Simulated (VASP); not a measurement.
The cell holds one ZnS (wurtzite) (1 0 -1 0) slab, with vacuum along c, ions free to move until forces fall under 0.03 eV/Å, no reconstruction beyond this cell, dipole correction on. Ionisation potential and electron affinity count from the cell's own band edges, surface states included.

```
CELL_PARAMETERS angstrom
      6.20833     0.00000     0.00000
      0.00000     3.78770     0.00000
      0.00000     0.00000    24.71388
ATOMIC_POSITIONS crystal
  Zn 0.04539 0.00000 0.63299
  Zn 0.48199 0.50000 0.61480
  Zn 0.98822 0.50000 0.51957
  Zn 0.48822 0.00000 0.48043
  Zn 0.98199 0.00000 0.38520
  Zn 0.54539 0.50000 0.36701
  S  0.38142 0.00000 0.66079
  S  0.86419 0.50000 0.60968
  S  0.36379 0.50000 0.52373
  S  0.86379 0.00000 0.47627
  S  0.36419 0.00000 0.39032
  S  0.88142 0.50000 0.33921
```

Level of theory: PBEsol GGA, VASP's PBE PAW potentials (set 64) (plane waves; VASP). Settings: 400 eV cut-off, 4×5×1 Γ-centred mesh, Gaussian smearing of 0.050 eV, potentials Zn S.

Slab and bulk use different k-meshes, so the surface energy is good to a few per cent at best.

Q: Predict its surface energy, ionisation potential, electron affinity, band gap (on the k-mesh).

A: 
```yaml
surface_energy: 0.48 J/m²
ionisation_potential: 5.95 eV
electron_affinity: 3.67 eV
band gap (on the k-mesh): 2.29 eV
```

The cell is a thin slab with vacuum, built from ZnS (wurtzite, the high-temperature form): (100) face.
